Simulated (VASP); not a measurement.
# CoAg2O2 (R-3m) in VASP: single point with PBEsol

Aim: the single point of CoAg2O2 with PBEsol.

All numbers are computed with VASP 6.6.1; they aren't measurements. Logs are shortened: lines on timing, memory, paths and dates and some standing lists are left out, and cuts for length are marked.

### 1 Starting point

Symmetry: R-3m, No. 166, trigonal system. The conventional cell has a = 2.914 Å, b = 2.914 Å, c = 24.084 Å, α = 90.00°, β = 90.00°, γ = 120.00°. Ag (site symmetry 3m) has 3 O at 2.50 Å and 3 Ag at 2.82 Å as nearest neighbours. O (site symmetry 3m) is surrounded by 3 Co at 1.97 Å. Co (site symmetry -3m) has 6 O at 1.97 Å as nearest neighbours.

The cell was built by a generator and needn't be a form met in nature.

### 2 Single point, PBEsol

The input, INCAR:

```
PREC     = Accurate       # precision mode
ENCUT    = 520            # plane-wave cutoff, eV
EDIFF    = 1E-7           # SCF threshold, eV
ISMEAR   = -1             # smearing method
SIGMA    = 0.0691         # smearing width, eV
LREAL    = F              # projectors in reciprocal space
LASPH    = T              # aspherical terms in the spheres
NELM     = 100            # most SCF steps
ALGO     = Fast           # electronic algorithm
ISIF     = 2              # what is computed and relaxed
LWAVE    = F              # write WAVECAR
LCHARG   = T              # write CHGCAR
GGA      = PS             # functional
LELF     = T              # ELF
LVHAR    = T            
NBANDS   = 30             # bands
```

The input, KPOINTS:

```
regular mesh
0
Gamma
  10 10 10
```

The input, POSCAR:

```
CoAg2O2
1.0
    2.9139012700      0.0000000000      0.0000000000
   -1.4569506300      2.5235149800      0.0000000000
   -1.4569506300      0.8411713300      8.0279184500
Ag O Co
2 2 1
Direct
    0.2137000000      0.7863000000      0.6411000000
    0.7863000000      0.2137000000      0.3589000000
    0.3762000000      0.6238000000      0.1286000000
    0.6238000000      0.3762000000      0.8714000000
    0.0000000000      0.0000000000      0.0000000000
```

Potentials or basis: VASP PAW PBE potentials, release 64 (Ag, O, Co).

On the command line:

```
$ cat potpaw_PBE.64/Ag/POTCAR potpaw_PBE.64/O/POTCAR potpaw_PBE.64/Co/POTCAR > POTCAR
$ mpirun -np 1 vasp_std > vasp.out
```

OUTCAR:

```text
PREC = Accurate
   ENCUT = 520
   EDIFF = 1E-7
   ISMEAR = -1
   LREAL = F
   LASPH = T
   NELM = 100
   ISIF = 2
   GGA = PS

 ion  position               nearest neighbor table
   1  0.214  0.786  0.641-   4 2.50   4 2.50   4 2.50   2 2.82   2 2.82   2 2.82   5 3.34   5 3.34
                             5 3.34
   2  0.786  0.214  0.359-   3 2.50   3 2.50   3 2.50   1 2.82   1 2.82   1 2.82   5 3.34   5 3.34
                             5 3.34
   3  0.376  0.624  0.129-   5 1.97   5 1.97   5 1.97   2 2.50   2 2.50   2 2.50
   4  0.624  0.376  0.871-   5 1.97   5 1.97   5 1.97   1 2.50   1 2.50   1 2.50
   5  0.000  0.000  0.000-   3 1.97   4 1.97   4 1.97   3 1.97   4 1.97   3 1.97   1 3.34   2 3.34
                             1 3.34   2 3.34   2 3.34   1 3.34

  LATTYP: Found a trigonal (rhomboedric) cell.
 ALAT       =     8.2023017987
 COS(alpha) =     0.9368971705

  Lattice vectors:

 A1 = (   0.0000000000,  -1.6823436500,   8.0279184500)
 A2 = (   1.4569506400,   0.8411713300,   8.0279184500)
 A3 = (  -1.4569506300,   0.8411713300,   8.0279184500)

Analysis of symmetry for initial positions (statically):
=====================================================================
 Subroutine PRICEL returns:
 Original cell was already a primitive cell.

 Routine SETGRP: Setting up the symmetry group for a
 trigonal (rhombohedral) supercell.

 Subroutine GETGRP returns: Found 12 space group operations
 (whereof 12 operations were pure point group operations)
 out of a pool of 12 trial point group operations.

The static configuration has the point symmetry D_3d.

Analysis of symmetry for dynamics (positions and initial velocities):
=====================================================================
 Subroutine PRICEL returns:
 Original cell was already a primitive cell.

 Routine SETGRP: Setting up the symmetry group for a
 trigonal (rhombohedral) supercell.

 Subroutine GETGRP returns: Found 12 space group operations
 (whereof 12 operations were pure point group operations)
 out of a pool of 12 trial point group operations.

The dynamic configuration has the point symmetry D_3d.

 Subroutine INISYM returns: Found 12 space group operations
 (whereof 12 operations are pure point group operations),
 and found     1 'primitive' translations

----------------------------------------------------------------------------------------

                                     Primitive cell

  volume of cell :      59.0315

  direct lattice vectors                    reciprocal lattice vectors
     2.913901270  0.000000000  0.000000000     0.343182527  0.198136331  0.041521772
    -1.456950630  2.523514980  0.000000000     0.000000000  0.396272663 -0.041521747
    -1.456950630  0.841171330  8.027918450     0.000000000  0.000000000  0.124565291

  length of vectors
     2.913901270  2.913903395  8.202301444     0.398442354  0.398442064  0.124565291

  position of ions in fractional coordinates (direct lattice)
     0.213700000  0.786300000  0.641100000
     0.786300000  0.213700000  0.358900000
     0.376200000  0.623800000  0.128600000
     0.623800000  0.376200000  0.871400000
     0.000000000  0.000000000  0.000000000

  ion indices of the primitive-cell ions
   primitive index   ion index
                 1           1
                 2           2
                 3           3
                 4           4
                 5           5

----------------------------------------------------------------------------------------

 KPOINTS: regular mesh

Automatic generation of k-mesh.
 Grid dimensions read from file:
 generate k-points for:   10   10   10

 Generating k-lattice:

  Cartesian coordinates                     Fractional coordinates (reciprocal lattice)
     0.034318253  0.019813633  0.004152177     0.100000000  0.000000000  0.000000000
     0.000000000  0.039627266 -0.004152175     0.000000000  0.100000000 -0.000000000
     0.000000000  0.000000000  0.012456529     0.000000000  0.000000000  0.100000000

  Length of vectors
     0.039844235  0.039844206  0.012456529

  Shift w.r.t. Gamma in fractional coordinates (k-lattice)
     0.000000000  0.000000000  0.000000000

 Subroutine IBZKPT returns following result:
 ===========================================

 Found    116 irreducible k-points:

 Following reciprocal coordinates:
            Coordinates               Weight
  0.000000  0.000000  0.000000      1.000000
  0.100000  0.000000  0.000000      6.000000
  0.200000  0.000000  0.000000      6.000000
  0.300000 -0.000000 -0.000000      6.000000
  0.400000 -0.000000 -0.000000      6.000000
  0.500000 -0.000000 -0.000000      3.000000
[... 16 lines left out ...]
  0.300000  0.300000 -0.000000      6.000000
  0.400000  0.300000 -0.000000     12.000000
 [... further k-points ...]
   k-points           NKPTS =    116   k-points in BZ     NKDIM =    116   number of bands    NBANDS=     30
   number of dos      NEDOS =    301   number of ions     NIONS =      5
   total plane-waves  NPLWV =  36864
   dimension x,y,z NGX =    24 NGY =   24 NGZ =   64
   dimension x,y,z NGXF=    48 NGYF=   48 NGZF=  128
   ions per type =               2   2   1
   NGX,Y,Z   is equivalent  to a cutoff of  13.69, 13.69, 12.97 a.u.
   NGXF,Y,Z  is equivalent  to a cutoff of  27.39, 27.39, 25.94 a.u.
 SYSTEM =  unknown system
   PREC   = accura    normal or accurate (medium, high low for compatibility)
   ISTART =      0    job   : 0-new  1-cont  2-samecut
   ICHARG =      2    charge: 1-file 2-atom 10-const
   ISPIN  =      1    spin polarized calculation?
   LNONCOLLINEAR =      F non collinear calculations
   LSORBIT =      F    spin-orbit coupling
   LASPH  =      T    aspherical Exc in radial PAW
   ENCUT  =  520.0 eV  38.22 Ry    6.18 a.u.   5.42  5.42 15.25*2*pi/ulx,y,z
   NELM   =    100;   NELMIN=  2; NELMDL= -5     # of ELM steps
   EDIFF  = 0.1E-06   stopping-criterion for ELM
   LREAL  =      F    real-space projection
   EDIFFG = 0.1E-05   stopping-criterion for IOM
   NSW    =      0    number of steps for IOM
   IBRION =     -1    ionic relax: 0-MD 1-quasi-New 2-CG
   NFREE  =      0    steps in history (QN), initial steepest desc. (CG)
   ISIF   =      2    stress and relaxation
   ISYM   =      2    0-nonsym 1-usesym 2-fastsym
   POTIM  = 0.5000    time-step for ionic-motion
   TEBEG  =    0.0;   TEEND  =   0.0 temperature during run
   PSTRESS=    0.0 pullay stress
   NELECT =      43.0000    total number of electrons
   NUPDOWN=      -1.0000    fix difference up-down
   EMIN   =  10.00;   EMAX   =-10.00  energy-range for DOS
   EFERMI =   0.00;   METHOD = LEGACY
   ISMEAR =    -1;   SIGMA  =   0.07  broadening in eV -4-tet -1-fermi 0-gaus
   EFERMI_NEDOS =   21; number of points for ismear=-14 and -15
   IALGO  =     68    algorithm
   IMIX   =      4    mixing-type and parameters
     AMIX     =   0.40;   BMIX     =  1.00
     AMIX_MAG =   1.60;   BMIX_MAG =  1.00
  volume/ion in A,a.u.               =      11.81        79.67
  Fermi-wavevector in a.u.,A,eV,Ry     =   1.473001  2.783569 29.521002  2.169732
  Thomas-Fermi vector in A             =   2.587947
   LORBIT       =      0    0 simple, 1 ext, 2 COOP (PROOUT), +10 PAW based schemes
   GGA     = PS    functional components
   LHFCALC =     F    Hartree Fock is set to
   AEXX    =    0.0000 exact exchange contribution
   IVDW    =     0    specifies the selected vdW correction
   LEPSILON=     F    determine dielectric tensor
   LRPA    =     F    only Hartree local field effects (RPA)
 non-spin polarized calculation
 RMM-DIIS sequential band-by-band and
  energy-cutoff  :      520.00
  volume of cell :       59.03
 maximum number of plane-waves:      1632
 NGX is ok and might be reduce to    24
   NGX = 11   NGY = 11   NGZ = 31

 number of electron      42.9999994 magnetization

 Free energy of the ion-electron system (eV)
  ---------------------------------------------------
  ext. energy  EPLUGINS =         0.00000000
  ---------------------------------------------------
  free energy    TOTEN  =       -27.50792079 eV

  energy without entropy =      -27.47892270  energy(sigma->0) =      -27.49342174

 E-fermi :   7.4576     XC(G=0): -12.6065

 val. band max:        7.4484951261   @ k =   0.1000  -0.4000   0.2000
 cond. band min:       7.4676654248   @ k =   0.3000  -0.0000   0.1000
 fundamental gap:      0.0191702987
 Fermi energy:         7.4576311749

 k-point     1 :       0.0000    0.0000    0.0000
  band No.  band energies     occupation
      1     -12.2417      2.00000
      2     -10.8650      2.00000
      3      -0.0829      2.00000
      4       1.4862      2.00000
      5       2.3181      2.00000
      6       2.3181      2.00000
[... 22 lines left out ...]
     29      23.0460      0.00000
     30      24.1065      0.00000

 k-point     2 :       0.1000    0.0000    0.0000
  band No.  band energies     occupation
      1     -12.1389      2.00000
      2     -10.8422      2.00000
      3       0.1343      2.00000
      4       1.5770      2.00000
      5       2.1597      2.00000
      6       2.3733      2.00000
[... 22 lines left out ...]
     29      22.7878      0.00000
     30      23.0787      0.00000

 k-point     3 :       0.2000    0.0000    0.0000
  band No.  band energies     occupation
      1     -11.8552      2.00000
      2     -10.7861      2.00000
      3       0.7030      2.00000
      4       1.4025      2.00000
      5       2.0647      2.00000
      6       2.2814      2.00000
[... 22 lines left out ...]
     29      19.7989      0.00000
     30      21.2773      0.00000

 k-point     4 :       0.3000   -0.0000   -0.0000
  band No.  band energies     occupation
      1     -11.4656      2.00000
      2     -10.7294      2.00000
      3       0.9703      2.00000
      4       1.2046      2.00000
      5       1.5902      2.00000
      6       2.1765      2.00000
[... 22 lines left out ...]
     29      18.8388      0.00000
     30      19.5626      0.00000

 k-point     5 :       0.4000   -0.0000   -0.0000
  band No.  band energies     occupation
      1     -11.0863      2.00000
      2     -10.7215      2.00000
      3       0.4417      2.00000
      4       0.9958      2.00000
      5       1.6480      2.00000
      6       1.8259      2.00000
[... 22 lines left out ...]
     29      18.0637      0.00000
     30      19.3594      0.00000
[... 526 lines left out ...]
     29      19.0852      0.00000
     30      20.2669      0.00000

 k-point    22 :      -0.2000    0.2000    0.0000
  band No.  band energies     occupation
      1     -11.8552      2.00000
      2     -10.7860      2.00000
      3       0.6797      2.00000
      4       1.3397      2.00000
      5       2.1424      2.00000
      6       2.3868      2.00000
[... 22 lines left out ...]
     29      19.7632      0.00000
     30      21.2877      0.00000

 k-point    23 :       0.3000    0.3000   -0.0000
  band No.  band energies     occupation
      1     -10.7833      2.00000
      2     -10.7006      2.00000
      3       1.0189      2.00000
      4       1.1558      2.00000
      5       1.4653      2.00000
      6       2.1080      2.00000
[... 22 lines left out ...]
     29      17.1544      0.00000
     30      18.6578      0.00000

 k-point    24 :       0.4000    0.3000   -0.0000
  band No.  band energies     occupation
      1     -10.7831      2.00000
      2     -10.7008      2.00000
      3       1.0125      2.00000
      4       1.1750      2.00000
      5       1.5259      2.00000
      6       2.0492      2.00000
[... 22 lines left out ...]
     29      17.0386      0.00000
     30      18.6080      0.00000

 [... further k-points ...]

------------------------ aborting loop because EDIFF is reached ----------------------------------------

  FORCE on cell =-STRESS in cart. coord.  units (eV):
  Direction    XX          YY          ZZ          XY          YZ          ZX
  --------------------------------------------------------------------------------------
  -------------------------------------------------------------------------------------
  Total       -3.7722945     -3.7723018     -1.6454972     -0.0000000      0.0000001     -0.0000000
  in kB     -102.3840963   -102.3842956    -44.6605504     -0.0000002      0.0000018     -0.0000000
  external PRESSURE =     -83.1429807 kB  Pullay stress =       0.0000000 kB

 VOLUME and BASIS-vectors are now :
 -----------------------------------------------------------------------------
  energy-cutoff  :      520.00
  volume of cell :       59.03
      direct lattice vectors                 reciprocal lattice vectors
     2.913901270  0.000000000  0.000000000     0.343182527  0.198136331  0.041521772
    -1.456950630  2.523514980  0.000000000     0.000000000  0.396272663 -0.041521747
    -1.456950630  0.841171330  8.027918450     0.000000000  0.000000000  0.124565291

 POSITION                                       TOTAL-FORCE (eV/Angst)
 -----------------------------------------------------------------------------------
     -1.45695      2.52351      5.14670        -0.000000      0.000000     -0.402189
      1.45695      0.84117      2.88122         0.000000     -0.000000      0.402189
      0.00000      1.68234      1.03239        -0.000000      0.000000     -1.400282
      0.00000      1.68234      6.99553         0.000000     -0.000000      1.400282
      0.00000      0.00000      0.00000         0.000000      0.000000     -0.000000
 -----------------------------------------------------------------------------------
    total drift:                               -0.000000      0.000000      0.000000

  FREE ENERGIE OF THE ION-ELECTRON SYSTEM (eV)
  ---------------------------------------------------
  free  energy   TOTEN  =       -27.5079207933 eV

  energy  without entropy=      -27.4789226957  energy(sigma->0) =      -27.49342174
```

Run time: 3.2 min. Hardware: 1 thread of Intel Xeon Platinum 8375C at 2.90GHz (Ice Lake), shared host; peak memory 0.33 GiB.

What came out:

* Free energy: -27.5079 eV
* Pressure: -8.3 GPa
* Largest force: 1.400 eV/Å
* Band gap on the k mesh: none (metal or under the smearing width)

Forces on the atoms (eV/Å):
```
Ag   0.000  0.000 -0.402
Ag   0.000  0.000  0.402
O    0.000  0.000 -1.400
O    0.000  0.000  1.400
Co   0.000  0.000  0.000
```

Caveat: the PAW data sets were made with another functional, which shifts forces and pressure a little; an odd number of electrons without spin polarisation forces a metal; a magnetic or distorted state may lie lower; the run has no spin polarisation; semilocal functionals often make such compounds metallic where correlation or magnetic order opens a gap, which also shifts bond lengths.
